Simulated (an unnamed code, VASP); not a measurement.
# AlN: VASP beside the unnamed code, part 2 of 2

Aim: how closely do two programs agree when they are given the same cell, functional and k mesh? The cell is taken from a series of runs on this material, whose earlier steps may have relaxed, scaled, displaced or heated it; both programs get it as it stands.

VASP 6.6.1 and the unnamed code.

So far: Starting point; VASP: G0W0 gap, PBE.

## 3. The unnamed code: G0W0 gap, PBE

Level of this step: the unnamed code beside VASP: G0W0 on Kohn-Sham DFT, plane waves, PBE (unnamed code).

The unnamed code runs on its PAW soft_1 files.

The same cell, functional and mesh now go to the unnamed code, which takes its cutoff from its data sets.

input.yaml

```yaml
crystal:
  lattice:
    - [3.1188356373, 0.0, 0.0]
    - [-1.5594178186, 2.7009908921, 0.0]
    - [0.0, 0.0, 30.7]
  atoms:
    - { symbol: Al, position: [0.3333333333, 0.6666666667, 0.4390414855] }
    - { symbol: "N", position: [0.6666666667, 0.3333333333, 0.4386825391] }
    - { symbol: Al, position: [0.0, 0.0, 0.5609585145] }
    - { symbol: "N", position: [0.6666666667, 0.3333333333, 0.5613174609] }
  periodic: [true, true, false]
kpoints:
  mp_grid: { grid: [6, 6, 1] }
hamiltonian:
  xc: pbe
  pseudopotentials: { kind: paw, paw: { folder: soft_1 } }
scf:
  occupations: { method: fixed }
  convergence: { dr2_threshold: 1.0e-10 }
gw:
  n_empty_bands: 381
  ecut_chi: 75.0
  qp_bands: [v2, c2]
  qp_kpoints: band_edges
  screening: { model: contour_deformation }
```

On the command line:

```sh
dft run input.yaml --threads 4 --pin off --max-ram 17510MiB --backend cpu --events-out ev --progress --plain --runs-dir out
```

Numbers of over 12 decimals in the logs are rounded to 6 here.

The program printed:

```text
Engine: dft, aarch64-unknown-linux-gnu
Pseudopotentials: kind: paw
Pseudopotential: Al, paw, valence charge 3, recommended cutoff 420 eV (normal), soft_1/Al.paw
Pseudopotential: N, paw, valence charge 5, recommended cutoff 420 eV (normal), soft_1/N.paw
Functional definition: PBE
  parameter kappa = 0.804
  parameter beta = 0.066725
  exchange = pbe_x(kappa = kappa, mu = beta*pi^2/3)
  correlation = pbe_c(beta = beta)
Crystal: 4 atoms, lattice volume = 258.615 Å³
Basis set: ecut = 420 eV, 5011 PW (Γ)
Bands: 12, of which v1, the nominal top of the filled ones, is band 8 counted from 1 (7 counted from 0)
Symmetry: 12 space group operations
Space group: P-3m1 (ITA 164), of the structure as read, at distance tolerance 6.4e-5 Å
k-points: 7 of 36
Non-local potential: Al, projectors of the file, l = 0: 2, l = 1: 2, l = 2: 1
Non-local potential: N, projectors of the file, l = 0: 2, l = 1: 2, l = 2: 1
PAW form: soft (Blöchl's): semilocal exchange-correlation on the pseudo side does not see the compensation charge
PAW one-centre angular grid: Al, 110 points (default); XC on 64 Gauss nodes
PAW one-centre angular grid: N, 110 points (default); XC on 64 Gauss nodes
Initial density: superposition of atomic densities (neutral atoms: chi_scale 0, normalization atom)
Initial wavefunctions: pseudopotential atomic-orbital guess
Functional: x = pbe(κ = 0.804, μ = 0.219515), c = pbe(β = 0.066725)
SCF iter   1: F=—  HF=-1853.943401 eV  |F-HF|=—  |Δ(HF+E_count)|=         —  Δρ=8.40e-2  dr2=2.50e1  ethr=3.10e-3  ⟨swp⟩=7.3  Hψ=612  notcnv=0  defer=13
preconditioner: auto → none  [insulator: Δε(μ)=5.208 eV  Ē_g=13.660 eV  n_scr=16 (ndim 8)  ℏωp=9.2 eV  f_vac=0.698  ε∞_Penn≈1.5]
SCF iter   2: F=—  HF=-1848.313750 eV  |F-HF|=—  |Δ(HF+E_count)|=    5.63e0  Δρ=5.79e-2  dr2=6.66e0  ethr=3.10e-3  ⟨swp⟩=5.4  Hψ=380  notcnv=0  defer=13
SCF iter   3: F=—  HF=-1846.526840 eV  |F-HF|=—  |Δ(HF+E_count)|=    1.79e0  Δρ=1.30e-2  dr2=3.04e-1  ethr=3.10e-3  ⟨swp⟩=3.9  Hψ=282  notcnv=0  defer=11
SCF iter   4: F=—  HF=-1846.480326 eV  |F-HF|=—  |Δ(HF+E_count)|=   4.65e-2  Δρ=3.54e-3  dr2=7.82e-2  ethr=1.90e-3  ⟨swp⟩=3.4  Hψ=176  notcnv=0  defer=13
SCF iter   5: F=—  HF=-1846.461279 eV  |F-HF|=—  |Δ(HF+E_count)|=   1.90e-2  Δρ=1.78e-3  dr2=1.09e-2  ethr=4.89e-4  ⟨swp⟩=3.3  Hψ=167  notcnv=0  defer=14
SCF iter   6: F=—  HF=-1846.458341 eV  |F-HF|=—  |Δ(HF+E_count)|=   2.94e-3  Δρ=5.72e-4  dr2=1.21e-3  ethr=6.81e-5  ⟨swp⟩=3.0  Hψ=147  notcnv=0  defer=14
SCF iter   7: F=—  HF=-1846.457884 eV  |F-HF|=—  |Δ(HF+E_count)|=   4.57e-4  Δρ=5.21e-5  dr2=1.19e-5  ethr=7.59e-6  ⟨swp⟩=3.4  Hψ=162  notcnv=0  defer=14
SCF iter   8: F=—  HF=-1846.457888 eV  |F-HF|=—  |Δ(HF+E_count)|=   4.20e-6  Δρ=3.03e-5  dr2=4.09e-6  ethr=7.42e-8  ⟨swp⟩=3.1  Hψ=178  notcnv=0  defer=14
SCF iter   9: F=—  HF=-1846.457887 eV  |F-HF|=—  |Δ(HF+E_count)|=   9.43e-7  Δρ=7.55e-6  dr2=2.04e-7  ethr=2.55e-8  ⟨swp⟩=2.4  Hψ=131  notcnv=0  defer=14
SCF iter  10: F=—  HF=-1846.457887 eV  |F-HF|=—  |Δ(HF+E_count)|=   4.51e-8  Δρ=9.80e-7  dr2=5.03e-9  ethr=1.28e-9  ⟨swp⟩=2.7  Hψ=146  notcnv=0  defer=13
SCF iter  11: F=-1846.457887 eV  HF=-1846.457887 eV  |F-HF|=2.27e-13  |Δ(HF+E_count)|=  1.66e-10  Δρ=1.38e-7  dr2=2.67e-11  ethr=1.00e-12  ⟨swp⟩=10.9  Hψ=713  notcnv=0
SCF 1 converged in 11 iterations: F = -1846.457887 eV  dr2 = 2.67e-11
  greatest PAW one-centre occupation: 0.792 electrons in one spin orbital (limit 2), on the N atom at site 3 (counted from 0), in its partial waves of l = 0
NSCF: frozen V_eff on 7 k-points
G₀W₀ screening: q 1/7
[... further progress lines ...]
SCF converged after 11 iterations
Free energy (F): -1846.457887 eV
Harris-Foulkes:  -1846.457887 eV  (|F-HF|=2.27e-13)
Internal energy: -1846.457887 eV  (E = F + TS)
E sigma→0 (E₀):  -1846.457887 eV
Fermi energy:    -5.162273 eV
--- Per-component energies (eV) ---
  E_band       = -161.807106
  E_kinetic    = 306.659465
  E_local      = -15592.437665  (includes V_loc(G=0)·N_el)
  E_nonlocal   = 90.388978
  E_hartree    = 7645.626370
  E_xc         = -194.833920
  E_vxc        = -209.352129  (∫ρ·V_xc dr)
  E_paw        = -1195.874700  (= ΣΔE_a)
  E_vpaw       = -48.320111  (= ΣTr[D̂ρ^β])
  E_aug_tail   = 0.001727  (compensation charges beyond the density's cutoff)
  E_ewald      = 7094.011858
  E_smearing   = -0.000000  (= −TS)
  E_closure    = -0.000000  (closes the sum)
  Σ components = -1846.457887   (vs F -1846.457887, Δ=0.00e0)
--- Band table (eV; the first three rows and the last of 7) ---
  k-point 0: bands = [... 4 lower, -6.1068, -6.1068, -6.0826, -6.0826, -2.8671, -1.4465 (-1.4465°), -0.2142, 0.1942]
  k-point 1: bands = [... 4 lower, -7.3275, -6.7836, -6.3125, -6.2821, -1.9432, -0.7590 (-0.7591°), 0.1953, 0.8535]
  k-point 2: bands = [... 4 lower, -6.7195, -6.6829, -6.6425, -5.9650, -0.5700, 0.1750, 0.3583, 2.0224]
  k-point 6: bands = [... 4 lower, -8.9845, -8.9845, -5.6072, -5.1623, 0.3341, 0.3341, 2.2974, 2.2974]
  ° read free of the cell's end (the report's vacuum.weakly_bound_levels)
--- G₀W₀: contour deformation, 6 samples at zero and on the imaginary axis and 2 off it, 36 q-points, 381 empty bands' worth ---
  eigenvalues of the whole cell's RPA ε∞ on this k-mesh (on a slab, of 1 + 4πα/V) = 1.1650, 1.7141, 1.7141; static W/v taken at q = 0 is 0.701841
  bands read: the sum over 389 bands ends inside a degenerate multiplet in 1 slot, whose members it reads at an even weight; the widest, k=0: bands 389 to 390 (counted from 1) at 1/2 each
  gw.qp_kpoints: band_edges: 5 of 7 stored k-points solved, in 1 pass; an edge of the gap read off the rows below is read off those points alone
    valence top: of the k-points left out ik 2 came nearest to being solved in a further pass, in band 8 (counted from 1, as in the quasiparticle table): it holds the edge there only if its correction is more favourable than any solved in that band by at least 0.788 eV; those differ by 0.073 eV
    conduction bottom: of the k-points left out ik 4 came nearest to being solved in a further pass, in band 9 (counted from 1, as in the quasiparticle table): it holds the edge there only if its correction is more favourable than any solved in that band by at least 2.108 eV; those differ by 0.092 eV
    ik  band        ε_KS         Σx   Σc(E_QP)       V_xc       Z   E_QP_lin       E_QP  E_QP is
     0     7     -6.0826   -22.1809     3.3310   -17.8450  0.7595    -7.1063    -7.0874  root
     0     8     -6.0826   -22.1809     3.3310   -17.8450  0.7595    -7.1063    -7.0874  root
     0     9     -2.8671    -5.5336    -2.6391    -8.9756  0.8287    -2.0564    -2.0642  root
     0    10     -1.4465    -4.8321    -2.3905    -8.1191  0.8368    -0.5381    -0.5499  root
     1     7     -6.3125   -22.0676     3.3686   -17.6525  0.7577    -7.3802    -7.3590  root
     1     8     -6.2821   -22.1201     3.3710   -17.7078  0.7579    -7.3443    -7.3234  root
     1     9     -1.9432    -5.6558    -2.6272    -9.1344  0.8232    -1.0821    -1.0918  root
     1    10     -0.7590    -4.2591    -2.2373    -7.3540  0.8392     0.1103     0.0985  root
     3     7     -5.9504   -18.7707     2.9129   -14.6744  0.7508    -7.1664    -7.1338  root
     3     8     -5.4159   -19.4938     2.8171   -15.6060  0.7555    -6.5096    -6.4866  root
     3     9     -0.9387    -3.9827    -3.1986    -7.9738  0.8199    -0.1370    -0.1463  root
     3    10      0.3866    -5.1808    -3.5038    -9.7433  0.8120     1.4651     1.4453  root
     5     7     -6.0105   -18.5335     2.8780   -14.4613  0.7512    -7.2383    -7.2047  root
     5     8     -5.4443   -19.3923     2.8049   -15.5099  0.7557    -6.5452    -6.5218  root
     5     9     -0.4342    -4.7442    -3.2631    -8.8915  0.8099     0.4626     0.4500  root
     5    10      0.9164    -4.2761    -3.2791    -8.5341  0.8038     1.9147     1.8952  root
     6     7     -5.6072   -19.2783     2.8754   -15.2868  0.7527    -6.7505    -6.7234  root
     6     8     -5.1623   -19.8367     2.7899   -16.0270  0.7565    -6.2020    -6.1821  root
     6     9      0.3341    -4.0192    -3.5453    -8.4335  0.8055     1.2168     1.2030  root
     6    10      0.3341    -4.0192    -3.5453    -8.4335  0.8055     1.2168     1.2030  root
```

Elapsed: 54 s, on 4 threads of Arm Neoverse V1, shared host; peak memory 1.8 GiB.

## 4. Side by side

Known differences besides the potentials themselves: fixed occupations in the unnamed code, narrow Gaussian smearing in VASP; the unnamed code cuts the interaction across the vacuum, VASP repeats the sheet without a dipole correction; the cutoff is 420 eV in the unnamed code and 450 eV in VASP; VASP leaves aspherical gradient terms in its spheres out (LASPH is not set), the unnamed code keeps them; the unnamed code integrates over frequency by contour deformation, VASP on a grid of NOMEGA points; the unnamed code's G0W0 levels solve the quasiparticle equation, VASP's are linearised. Total energies have different zeros and are not compared.

Compared:

| quantity | unnamed code | VASP | difference |
| --- | --- | --- | --- |
| G0W0 gap on the mesh (eV) | 4.12 | 4.36 | -0.24 |
| Kohn-Sham gap under it (eV) | 2.30 | 2.30 | 0.00 |

Where the cell holds vacuum, a pressure given here is an average over it and none of the material.

## 5. What came out

```
difference in G0W0 gap on the mesh (G0W0 gap, PBE) : -0.24 eV
```

The difference in G0W0 gap on the mesh is -0.24 eV (G0W0 gap, PBE). What causes the difference of the G0W0 gap, PBE pair stays open here. How closely two codes agree says nothing of how well the functional describes the real material.

[Lines on the potential files, build, host, timing and source positions are cut from VASP's logs without a mark.]

[Logs are printed without paths, hosts, clocks, repeated set-up lines and the standing remarks that a program may print on its own settings, such as how far it seeks lower states.]

[Hosts, paths, dates, database ids (printed as entryN), source tags and the programs' standing remarks are cut or masked in the printed files.]

[VASP runs that did not converge can be left out without a line of their own.]
